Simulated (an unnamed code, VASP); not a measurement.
# MgO2 in VASP and in the unnamed code

```
Mg O
1.0
     1.63623    0.94468    3.56251
    -1.63623    0.94468    3.56251
     0.00000   -1.88936    3.56251
Mg O
1 2
Cartesian
  0.0000 0.0000 0.0000
  0.0000 0.0000 6.1049
  0.0000 0.0000 4.5827
```

Change from the starting cell: volume scaled by 1.06.

Alike in both runs: task single point; functional PBEsol; k mesh 10 × 10 × 10; occupations fermi-dirac, width 0.05 eV; no spin polarisation.

```csv
,VASP,unnamed code
version,VASP 6.6.1,unnamed code
potentials or method,"VASP PAW PBE potentials, release 64 (Mg, O)",unnamed-code PAW
plane-wave cutoff (eV),520,420
valence electrons in the cell,14,22
```

The unnamed code gave:

```
gap on the k mesh at the Fermi level (eV)       : 1.90
least direct gap on the mesh (eV)               : 1.90
pressure (GPa)                                  : -11.0
largest component of the traceless stress (GPa) : 4.72
rms of the force components (eV/Å)              : 0.256
```

Task: Which values does VASP return?

Result: gap on the k mesh at the Fermi level (eV): 1.87; least direct gap on the mesh (eV): 1.87; pressure (GPa): -11.2; largest component of the traceless stress (GPa): 3.87; rms of the force components (eV/Å): 0.183.

Atom by atom the forces differ by 0.072 eV/Å (rms over components). With one functional, cell and mesh, what is left measures potentials, basis and numerics. The two sets of potentials don't hold the same shells in valence.

Caveats: the PAW data sets were made with another functional, which shifts forces and pressure a little (VASP); the pressure holds a Pulay correction of +0.8 GPa for the finite cutoff (unnamed code); the PAW data sets come from PBE, with cores solved anew for the run's functional, which leaves a small shift of forces and pressure (unnamed code). A k mesh can miss the band edges.

How long it took:

|  | VASP | unnamed code |
| --- | --- | --- |
| wall time | not given | 2.7 s |
| run on | 1 core | 1 thread |
| processor | Intel Xeon Platinum 8488C (Sapphire Rapids) | Intel Xeon at 2.3 GHz |
| launch command | `mpirun -np 1 vasp_std > vasp.out` | `dft run input.yaml --threads 1 --pin off --max-ram 3584MiB --backend cpu --events-out ev --progress --plain --runs-dir out` |

Each run was timed once on a host shared with other jobs, which can slow it. A time includes anything else that the run computed. The unnamed code was a development build.
